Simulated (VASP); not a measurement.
Method: PBE GGA, VASP's PBE PAW potentials (set 64) (plane waves; VASP).

A VASP calculation is set up with these files.

**INCAR**
```
! general
SYSTEM  = NbC
PREC    = Accurate
ENCUT   = 600   ! plane-wave cut-off (eV)
LREAL   = .False.   ! projection in real space or not
LASPH   = .True.   ! aspherical one-centre terms

! electronic loop
EDIFF   = 1E-7   ! SCF stop (eV)
NELM    = 100
ALGO    = Normal
LMAXMIX = 4

! smearing
ISMEAR  = 1   ! Methfessel-Paxton
SIGMA   = 0.1   ! width (eV)

! functional
GGA     = PE   ! PBE

! ions
ISIF    = 2   ! forces and stress, cell fixed

! output
LWAVE   = .False.
LCHARG  = .False.
```

### KPOINTS
```
Automatic mesh
0
Gamma
14 14 14
0 0 0
```

POSCAR:
```
NbC
1
    0.0000000000     2.2413057010     2.2413057010
    2.2413057010    -0.0000000000     2.2413057010
    2.2413057010     2.2413057010    -0.0000000000
Nb C
1 1
Direct
 -0.0446168499   0.0446168499   0.0446168499
  0.5000000000   0.5000000000   0.5000000000
```

POTCAR, in this order: Nb_sv C (PBE.64 set). Program: vasp_std.

Output

OUTCAR:
```
 ion  position               nearest neighbor table
   1  0.955  0.045  0.045-   2 2.04   2 2.25   2 2.25   2 2.25   2 2.25   2 2.44
   2  0.500  0.500  0.500-   1 2.04   1 2.25   1 2.25   1 2.25   1 2.25   1 2.44
  LATTYP: Found a face centered cubic cell.
 ALAT       =     4.4826114020
 Subroutine PRICEL returns:
 Original cell was already a primitive cell.
 Subroutine GETGRP returns: Found  8 space group operations
The static configuration has the point symmetry C_4v.
The dynamic configuration has the point symmetry C_4v.
 Subroutine INISYM returns: Found  8 space group operations
 Subroutine IBZKPT returns following result:
 Found    244 irreducible k-points:

 Following reciprocal coordinates:
            Coordinates               Weight
  0.000000  0.000000  0.000000      1.000000
  0.071429  0.000000  0.000000      8.000000
  0.142857  0.000000  0.000000      8.000000
  0.214286  0.000000  0.000000      8.000000
  0.285714  0.000000  0.000000      8.000000
  0.357143  0.000000  0.000000      8.000000
  0.428571  0.000000  0.000000      8.000000
  0.500000  0.000000  0.000000      4.000000
  0.071429  0.071429  0.000000      4.000000
...
```

### OSZICAR
```
       N       E                     dE             d eps       ncg     rms          rms(c)
DAV:   1     0.154457197713E+03    0.15446E+03   -0.96246E+03  5856   0.157E+03
DAV:   2    -0.126652177378E+02   -0.16712E+03   -0.16018E+03  6412   0.525E+02
DAV:   3    -0.232616730175E+02   -0.10596E+02   -0.10092E+02  8672   0.101E+02
DAV:   4    -0.240629151014E+02   -0.80124E+00   -0.79379E+00  9304   0.276E+01
DAV:   5    -0.240854386049E+02   -0.22524E-01   -0.22515E-01  8984   0.410E+00    0.133E+01
DAV:   6    -0.204570632045E+02    0.36284E+01   -0.19349E+01  9172   0.389E+01    0.389E+00
DAV:   7    -0.203354745307E+02    0.12159E+00   -0.75784E-01  8412   0.960E+00    0.238E+00
DAV:   8    -0.203337481775E+02    0.17264E-02   -0.11121E-01  8308   0.379E+00    0.617E-01
DAV:   9    -0.203316167837E+02    0.21314E-02   -0.18842E-02  8264   0.116E+00    0.285E-01
DAV:  10    -0.203320317294E+02   -0.41495E-03   -0.12709E-03  8536   0.470E-01    0.845E-02
DAV:  11    -0.203319745753E+02    0.57154E-04   -0.33768E-04  7560   0.142E-01    0.228E-02
DAV:  12    -0.203319754169E+02   -0.84168E-06   -0.21549E-05  8992   0.679E-02    0.660E-03
DAV:  13    -0.203319749914E+02    0.42558E-06   -0.48036E-07  7904   0.710E-03    0.567E-03
DAV:  14    -0.203319749868E+02    0.46039E-08   -0.28214E-07  6080   0.105E-02
   1 F= -.20331975E+02 E0= -.20332054E+02  d E =0.235914E-03
```

File OUTCAR:
```
------------------------ aborting loop because EDIFF is reached ----------------------------------------
  FORCE on cell =-STRESS in cart. coord.  units (eV):
  Direction    XX          YY          ZZ          XY          YZ          ZX
  --------------------------------------------------------------------------------------
  Total        2.1978758     -0.0179336     -0.0179336      0.0000000      0.0000000      0.0000000
  in kB      156.3797263     -1.2759794     -1.2759794      0.0000000      0.0000000      0.0000000
  external PRESSURE =      51.2759225 kB  Pullay stress =       0.0000000 kB
  volume of cell :       22.52
      direct lattice vectors                 reciprocal lattice vectors
     0.000000000  2.241305701  2.241305701    -0.223084249  0.223084249  0.223084249
     2.241305701  0.000000000  2.241305701     0.223084249 -0.223084249  0.223084249
     2.241305701  2.241305701  0.000000000     0.223084249  0.223084249 -0.223084249
 POSITION                                       TOTAL-FORCE (eV/Angst)
 -----------------------------------------------------------------------------------
      0.20000      2.24131      2.24131        -2.248895      0.000000      0.000000
      2.24131      2.24131      2.24131         2.248895      0.000000      0.000000
 -----------------------------------------------------------------------------------
    total drift:                                0.000105     -0.000000     -0.000000
  FREE ENERGIE OF THE ION-ELECTRON SYSTEM (eV)
  ---------------------------------------------------
  free  energy   TOTEN  =       -20.3319749868 eV

  energy  without entropy=      -20.3322109007  energy(sigma->0) =      -20.33205362
```
(Selected blocks of OUTCAR.)

File OUTCAR:
```
 val. band max:       12.4105486349   @ k =  -0.2143   0.2143   0.0714

 cond. band min:      12.4288411681   @ k =   0.3571   0.1429   0.5000


 Fermi energy:        12.4264079833

 k-point     1 :       0.0000    0.0000    0.0000
  band No.  band energies     occupation
      1     -43.2797      2.00000
      2     -19.0436      2.00000
      3     -18.9899      2.00000
      4     -18.9899      2.00000
      5      -0.9292      2.00000
      6      10.3072      2.00000
      7      10.3072      2.00000
      8      10.7647      2.00000
      9      11.1983      2.00000
     10      12.8417     -0.00000
     11      13.1960     -0.00000
     12      13.1960     -0.00000

 k-point     2 :       0.0714    0.0000    0.0000
  band No.  band energies     occupation
      1     -43.2746      2.00000
      2     -19.0687      2.00000
      3     -19.0122      2.00000
      4     -18.9941      2.00000
      5      -0.8018      2.00000
      6       9.7768      2.00000
      7      10.1645      2.00000
      8      10.7771      2.00000
      9      11.2684      2.00000
     10      12.1631      2.00125
     11      13.0404     -0.00000
     12      14.2667     -0.00000

 k-point     3 :       0.1429    0.0000    0.0000
  band No.  band energies     occupation
      1     -43.2604      2.00000
      2     -19.1770      2.00000
      3     -19.0355      2.00000
      4     -19.0058      2.00000
      5      -0.4352      2.00000
      6       8.9006      2.00000
      7       9.6454      2.00000
      8      10.1547      2.00000
      9      11.6236      2.00000
     10      12.0067      2.00000
     11      13.1018     -0.00000
     12      15.6684      0.00000

 k-point     4 :       0.2143    0.0000    0.0000
  band No.  band energies     occupation
      1     -43.2397      2.00000
      2     -19.3439      2.00000
      3     -19.0547      2.00000
      4     -19.0228      2.00000
      5       0.1276      2.00000
      6       7.9616      2.00000
...
```

The compound is NbC in the rock salt structure. This cell was strained or had an atom moved on purpose. The electron count is odd and the run is not spin-polarised, which forces a metal.
